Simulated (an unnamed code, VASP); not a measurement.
# Mo5N (N/Mo(100)): VASP beside the unnamed code, part 2 of 3

One calculation is typed for both programs; each brings its own data sets. How far apart do they land? Of the first pair: The structure shown is the start of the unnamed-code relaxation below; VASP solves that cell, so the two are compared at the walk's first step.

VASP 6.6.1 and the unnamed code.

So far: Set-up; the unnamed code: relaxation, PBEsol.

## Step 3: VASP: single point, PBEsol, start cell, pair 1

Level of this step: PBEsol, no spin polarisation; plane waves and PAW (Mo_sv, N) (VASP).

The same cell, functional, mesh and smearing now go to VASP, with its own data sets.

Lines of VASP's logs that name or quote its potential files are left out.

INCAR reads:

```
SYSTEM = Mo5N
PREC = Accurate
ENCUT = 520
EDIFF = 1E-06
NELM = 120
ISMEAR = -1
SIGMA = 0.1
LREAL = .FALSE.
ALGO = Normal
GGA = PS
NBANDS = 46
LASPH = .TRUE.
LORBIT = 11
LWAVE = .FALSE.
LCHARG = .FALSE.
ISIF = 2
LDIPOL = .TRUE.
IDIPOL = 3
DIPOL = 0.5 0.5 0.517
LVHAR = .TRUE.
GGA_COMPAT = .FALSE.
NELMDL = -8
KPAR = 4
```

POSCAR reads:

```
Mo5N
1.0
    3.1500000000      0.0000000000      0.0000000000
    0.0000000000      3.1500000000      0.0000000000
    0.0000000000      0.0000000000     24.5534437742
Mo N
5 1
Direct
    0.0000000000      0.0000000000      0.3665473602
    0.5000000000      0.5000000000      0.4306931483
    0.0000000000      0.0000000000      0.4921301106
    0.5000000000      0.5000000000      0.5582348906
    0.0000000000      0.0000000000      0.6130889067
    0.5000000000      0.5000000000      0.6334526490
```

KPOINTS reads:

```
Automatic mesh
0
Gamma
10 10 1
0 0 0
```

The projector-augmented-wave data sets are Mo_sv and N (PBE family, release 64).

Started as:

```sh
$ mpirun -np 4 vasp_std
```

Numbers of over 12 decimals in the logs are rounded to 6 here.

What it wrote:

```text
[banner, memory and clock lines left out]
running    4 mpi-ranks, on    1 nodes
 distrk:  each k-point on    1 cores,    4 groups
 distr:  one band on    1 cores,    1 groups

 POSCAR found type information on POSCAR MoN
 POSCAR found :  2 types and       6 ions
|                                                                             |
|               ----> ADVICE to this user running VASP <----                  |
|                                                                             |
|     You enforced a specific xc type in the INCAR file but a different       |
|     [... a line on the potential file left out ...]
|     I HOPE YOU KNOW WHAT YOU ARE DOING!                                     |
|                                                                             |

 LDA part: xc-table for (Slater+PW92), standard interpolation
 POSCAR, INCAR and KPOINTS ok, starting setup
 FFT: planning ... GRIDC
 FFT: planning ... GRID_SOFT
 FFT: planning ... GRID
 WAVECAR not read
 entering main loop
       N       E                     dE             d eps       ncg     rms          rms(c)
DAV:   1     0.793891644518E+03    0.79389E+03   -0.47231E+04  2492   0.146E+03
DAV:   2    -0.381353665286E+02   -0.83203E+03   -0.81511E+03  2270   0.443E+02
DAV:   3    -0.705208104799E+02   -0.32385E+02   -0.31303E+02  2612   0.783E+01
DAV:   4    -0.715274899058E+02   -0.10067E+01   -0.98521E+00  2504   0.112E+01
DAV:   5    -0.715579594610E+02   -0.30470E-01   -0.30088E-01  2464   0.170E+00
DAV:   6    -0.715591066103E+02   -0.11471E-02   -0.11402E-02  2560   0.276E-01
DAV:   7    -0.715591610430E+02   -0.54433E-04   -0.54400E-04  2280   0.489E-02
DAV:   8    -0.715591633701E+02   -0.23271E-05   -0.23264E-05  2112   0.967E-03    0.439E+01
DAV:   9    -0.935810870269E+02   -0.22022E+02   -0.22154E+02  2718   0.514E+01    0.379E+01
DAV:  10    -0.162133596957E+03   -0.68553E+02   -0.15337E+03  2878   0.776E+01    0.623E+01
DAV:  11    -0.889283287240E+02    0.73205E+02   -0.22456E+02  2386   0.472E+01    0.220E+01
DAV:  12    -0.642229654319E+02    0.24705E+02   -0.12684E+02  2636   0.276E+01    0.101E+01
DAV:  13    -0.649595920136E+02   -0.73663E+00   -0.32155E+01  2400   0.196E+01    0.863E+00
DAV:  14    -0.647501257555E+02    0.20947E+00   -0.17121E+00  2554   0.473E+00    0.776E+00
[...]
DAV:  30    -0.638614456278E+02   -0.19592E-04   -0.22545E-06  1658   0.666E-03    0.722E-03
DAV:  31    -0.638614623223E+02   -0.16694E-04   -0.92476E-06  1846   0.118E-02    0.519E-03
DAV:  32    -0.638614645090E+02   -0.21867E-05   -0.88860E-07  1332   0.294E-03    0.345E-03
DAV:  33    -0.638614686863E+02   -0.41773E-05   -0.46346E-07  1226   0.270E-03    0.183E-03
DAV:  34    -0.638614729833E+02   -0.42970E-05   -0.38019E-07  1300   0.189E-03    0.157E-03
DAV:  35    -0.638614778215E+02   -0.48382E-05   -0.31119E-07  1266   0.127E-03    0.130E-03
DAV:  36    -0.638614794545E+02   -0.16330E-05   -0.11306E-07  1196   0.968E-04    0.863E-04
DAV:  37    -0.638614802728E+02   -0.81834E-06   -0.82514E-08  1134   0.679E-04
   1 F= -.63861480E+02 E0= -.63764622E+02  d E =-.193716E+00
```

Hardware: 4 MPI ranks of Intel Xeon Platinum 8259CL at 2.50GHz (Skylake/Cascade Lake), shared host.

OUTCAR, selected parts (step 3):

```text
ion  position               nearest neighbor table
   1  0.000  0.000  0.367-   2 2.73   2 2.73   2 2.73   2 2.73   3 3.08
   2  0.500  0.500  0.431-   3 2.69   3 2.69   3 2.69   3 2.69   1 2.73   1 2.73   1 2.73   1 2.73
                             4 3.13
   3  0.000  0.000  0.492-   2 2.69   2 2.69   2 2.69   2 2.69   4 2.76   4 2.76   4 2.76   4 2.76
                             5 2.97   1 3.08
   4  0.500  0.500  0.558-   6 1.85   5 2.60   5 2.60   5 2.60   5 2.60   3 2.76   3 2.76   3 2.76
                             3 2.76   2 3.13
   5  0.000  0.000  0.613-   6 2.28   6 2.28   6 2.28   6 2.28   4 2.60   4 2.60   4 2.60   4 2.60
                             3 2.97
   6  0.500  0.500  0.633-   4 1.85   5 2.28   5 2.28   5 2.28   5 2.28

  LATTYP: Found a simple tetragonal cell.
 ALAT       =     3.1500000000
 C/A-ratio  =     7.7947440553

 Subroutine GETGRP returns: Found  8 space group operations
 (whereof  8 operations were pure point group operations)

The static configuration has the point symmetry C_4v.

 Found     21 irreducible k-points:

   k-points           NKPTS =     21   k-points in BZ     NKDIM =     21   number of bands    NBANDS=     46

   dimension x,y,z NGX =    24 NGY =   24 NGZ =  192
   dimension x,y,z NGXF=    48 NGYF=   48 NGZF=  384

   ENCUT  =  520.0 eV  38.22 Ry    6.18 a.u.   5.86  5.86 45.65*2*pi/ulx,y,z

   NELECT =      75.0000    total number of electrons

 k-points in reciprocal lattice and weights: Automatic mesh
   0.00000000  0.00000000  0.00000000       0.010
   0.10000000  0.00000000  0.00000000       0.040
   0.20000000  0.00000000  0.00000000       0.040
   0.30000000  0.00000000  0.00000000       0.040
   0.40000000  0.00000000  0.00000000       0.040
   0.50000000  0.00000000  0.00000000       0.020
   0.10000000  0.10000000  0.00000000       0.040
   0.20000000  0.10000000  0.00000000       0.080
   0.30000000  0.10000000  0.00000000       0.080
[...]
0.50000000  0.40000000  0.00000000       0.040
   0.50000000  0.50000000  0.00000000       0.010

 dipolmoment           0.000000      0.000000      0.020826 electrons x Angstroem

 average (electrostatic) potential at core
       1 -79.8083       2 -79.9215       3 -79.8552       4 -79.9308       5 -80.6344
       6 -68.0762

 E-fermi :   1.4527

 k-point     1 :       0.0000    0.0000    0.0000
  band No.  band energies     occupation
    ...
     38       0.9601      1.98559
     39       1.2809      1.69566
     40       1.2809      1.69566
     41       1.3992      1.26129
     42       1.4270      1.12774
     43       2.5810      0.00003
     44       2.6695      0.00001
     45       3.1754      0.00000
     46       3.1754      0.00000

 k-point     2 :       0.1000    0.0000    0.0000
  band No.  band energies     occupation
    ...
     36       0.5017      1.99985
     37       0.5747      1.99969
     38       0.8616      1.99459
     39       1.3854      1.32414
     40       1.5225      0.66422
     41       1.5739      0.45851
     42       1.8526      0.03601
     43       2.3267      0.00032
     44       2.7699      0.00000
     45       3.0109      0.00000
    ...

 k-point     3 :       0.2000    0.0000    0.0000
  band No.  band energies     occupation
    ...
     34       0.2025      1.99999
     35       0.3720      1.99996
     36       0.6403      1.99941
     37       0.7936      1.99726
     38       1.2413      1.78454
     39       1.5943      0.39047
     40       1.7788      0.07384
     41       1.9352      0.01592
     42       2.2474      0.00071
     43       2.3970      0.00016
    ...

  Total       -6.4559848     -6.4559848      8.5993774      0.0000000     -0.0000000      0.0000000
  in kB      -42.4560475    -42.4560475     56.5514923      0.0000000     -0.0000000      0.0000000
  external PRESSURE =      -9.4535342 kB  Pullay stress =       0.0000000 kB

  energy-cutoff  :      520.00
  volume of cell :      243.63
      direct lattice vectors                 reciprocal lattice vectors
     3.150000000  0.000000000  0.000000000     0.317460317  0.000000000  0.000000000
     0.000000000  3.150000000  0.000000000     0.000000000  0.317460317  0.000000000
     0.000000000  0.000000000 24.553443774     0.000000000  0.000000000  0.040727484

 POSITION                                       TOTAL-FORCE (eV/Angst)
 -----------------------------------------------------------------------------------
      0.00000      0.00000      9.00000         0.000000      0.000000      1.561954
      1.57500      1.57500     10.57500         0.000000      0.000000     -1.742506
      0.00000      0.00000     12.08349         0.000000      0.000000     -0.033793
      1.57500      1.57500     13.70659         0.000000     -0.000000     -6.753287
      0.00000      0.00000     15.05344        -0.000000      0.000000      4.758955
      1.57500      1.57500     15.55344         0.000000     -0.000000      2.208677
 -----------------------------------------------------------------------------------
    total drift:                                0.000000     -0.000000      0.000116

  FREE ENERGIE OF THE ION-ELECTRON SYSTEM (eV)
  ---------------------------------------------------
  free  energy   TOTEN  =       -63.8614802728 eV

  energy  without entropy=      -63.6677646366  energy(sigma->0) =      -63.76462245

 vacuum level on the upper side and lower side of the slab         5.909         5.529

 total charge
# of ion       s       p       d       tot
------------------------------------------
    1        2.343   6.067   3.908  12.319
    2        2.395   6.200   3.923  12.518
    3        2.380   6.206   3.962  12.548
    4        2.414   6.283   4.205  12.902
    5        2.319   6.166   3.979  12.464
    6        1.261   2.403   0.000   3.664
--------------------------------------------------
tot         13.112  33.326  19.977  66.415

[... 3 further parts left out ...]
```

This run has no spin polarisation, so a moment on Mo, if there is one, isn't seen. Its electron count is odd, so without a moment it is a metal by construction.

## Step 4: Differences

Known differences besides the potentials themselves: the cutoff is 420 eV in the unnamed code and 520 eV in VASP; the unnamed code makes its cores anew for this functional, VASP keeps those of its PBE data sets. Total energies have different zeros and are not compared.

Forces (eV/Å; atoms numbered as in POSCAR):

```csv
atom,"unnamed code x, y, z","VASP x, y, z"
Mo1,"0.000, 0.000, 1.585","0.000, 0.000, 1.562"
Mo2,"0.000, 0.000, -1.731","0.000, 0.000, -1.743"
Mo3,"0.000, 0.000, -0.032","0.000, 0.000, -0.034"
Mo4,"0.000, 0.000, -6.667","0.000, 0.000, -6.753"
Mo5,"0.000, 0.000, 4.705","0.000, 0.000, 4.759"
N6,"0.000, 0.000, 2.140","0.000, 0.000, 2.209"
```

The forces differ by 30 meV/Å r.m.s., which is 1.4 % of the r.m.s. force of 2.090 eV/Å (both taken over all components). Where the cell holds vacuum, a pressure given here is an average over it and none of the material.

## Step 5: unnamed code: relaxation, PBEsol

This run makes the geometry at which the two programs are then compared.

The structure compared here is the end of the unnamed-code relaxation.

This is the run of step 2 again, met here at its other cell.

## Step 6: VASP: single point, PBEsol, relaxed atoms in a fixed cell, pair 2

The same cell, functional, mesh and smearing now go to VASP, with its own data sets.

INCAR: that of step 3 with these lines changed.

```diff
@@ -18,3 +18,3 @@
 IDIPOL = 3
-DIPOL = 0.5 0.5 0.517
+DIPOL = 0.5 0.5 0.52
 LVHAR = .TRUE.
```

POSCAR reads:

```
Mo5N
1.0
    3.1500000000      0.0000000000      0.0000000000
    0.0000000000      3.1500000000      0.0000000000
    0.0000000000      0.0000000000     24.5534437742
Mo N
5 1
Direct
    0.0000000000      0.0000000000      0.3665473602
    0.5000000000      0.5000000000      0.4306931483
    0.0000000000      0.0000000000      0.4936993267
    0.5000000000      0.5000000000      0.5553481780
    0.0000000000      0.0000000000      0.6275004568
    0.5000000000      0.5000000000      0.6370736656
```

KPOINTS is that of step 3.

Started as:

```sh
$ mpirun -np 4 vasp_std
```

What it wrote:

```text
[banner, memory and clock lines left out]
running    4 mpi-ranks, on    1 nodes
[...]
[... a notice as in an earlier step ...]

 LDA part: xc-table for (Slater+PW92), standard interpolation
 POSCAR, INCAR and KPOINTS ok, starting setup
[...]
entering main loop
       N       E                     dE             d eps       ncg     rms          rms(c)
DAV:   1     0.779481506274E+03    0.77948E+03   -0.47120E+04  2508   0.146E+03
DAV:   2    -0.403634368996E+02   -0.81984E+03   -0.80246E+03  2272   0.441E+02
DAV:   3    -0.723416762788E+02   -0.31978E+02   -0.31116E+02  2580   0.774E+01
DAV:   4    -0.733485910659E+02   -0.10069E+01   -0.99110E+00  2560   0.111E+01
[...]
DAV:  34    -0.649982791758E+02   -0.22253E-05   -0.15282E-07  1310   0.123E-03    0.904E-04
DAV:  35    -0.649982804434E+02   -0.12676E-05   -0.11784E-07  1262   0.952E-04    0.610E-04
DAV:  36    -0.649982809043E+02   -0.46087E-06   -0.10636E-07  1228   0.115E-03
   1 F= -.64998281E+02 E0= -.64903760E+02  d E =-.189042E+00
```

Hardware: 4 MPI ranks of Intel Xeon Platinum 8259CL at 2.50GHz (Skylake/Cascade Lake), shared host.

Parts of OUTCAR (step 6):

```text
  Total      -12.4668034    -12.4668034     -2.6140367      0.0000000      0.0000000      0.0000000
  in kB      -81.9845791    -81.9845791    -17.1905095      0.0000000      0.0000000      0.0000000
  external PRESSURE =     -60.3865559 kB  Pullay stress =       0.0000000 kB

 POSITION                                       TOTAL-FORCE (eV/Angst)
 -----------------------------------------------------------------------------------
      0.00000      0.00000      9.00000         0.000000      0.000000      1.786698
      1.57500      1.57500     10.57500         0.000000      0.000000     -1.829282
      0.00000      0.00000     12.12202         0.000000      0.000000     -0.003508
      1.57500      1.57500     13.63571         0.000000      0.000000     -0.012165
      0.00000      0.00000     15.40730         0.000000     -0.000000      0.025752
      1.57500      1.57500     15.64235         0.000000      0.000000      0.032506
 -----------------------------------------------------------------------------------
    total drift:                                0.000000      0.000000      0.000139

  FREE ENERGIE OF THE ION-ELECTRON SYSTEM (eV)
  ---------------------------------------------------
  free  energy   TOTEN  =       -64.9982809043 eV

  energy  without entropy=      -64.8092388240  energy(sigma->0) =      -64.90375986

[... 2 parts as in an earlier step ...]

[... 1 further part left out ...]
[key lines of the parts left out:]
E-fermi :   1.7674
```

## Step 7: Differences

Compared:

```csv
quantity,unnamed code,VASP,difference
"work function, lower of the two faces (eV)",3.73,3.73,0.00
"work function, higher of the two faces (eV)",3.99,3.99,0.00
```

Forces (eV/Å; atoms numbered as in POSCAR):

```csv
atom,"unnamed code x, y, z","VASP x, y, z"
Mo1,"0.000, 0.000, 1.809","0.000, 0.000, 1.787"
Mo2,"0.000, 0.000, -1.820","0.000, 0.000, -1.829"
Mo3,"0.000, 0.000, 0.001","0.000, 0.000, -0.004"
Mo4,"0.000, 0.000, 0.004","0.000, 0.000, -0.012"
Mo5,"0.000, 0.000, 0.003","0.000, 0.000, 0.026"
N6,"0.000, 0.000, 0.003","0.000, 0.000, 0.033"
```

The forces differ by 11 meV/Å r.m.s., which is 1.9 % of the r.m.s. force of 0.603 eV/Å (both taken over all components). Where the cell holds vacuum, a pressure given here is an average over it and none of the material.

(Part 2 of 3 ends here.)

[Lines on the potential files, build, host, timing and source positions are cut from VASP's logs without a mark.]

[Logs are printed without paths, hosts, clocks, repeated set-up lines and the standing remarks that a program may print on its own settings, such as how far it seeks lower states.]

[Hosts, paths, dates, database ids (printed as entryN), source tags and the programs' standing remarks are cut or masked in the printed files.]

[VASP runs that did not converge can be left out without a line of their own.]
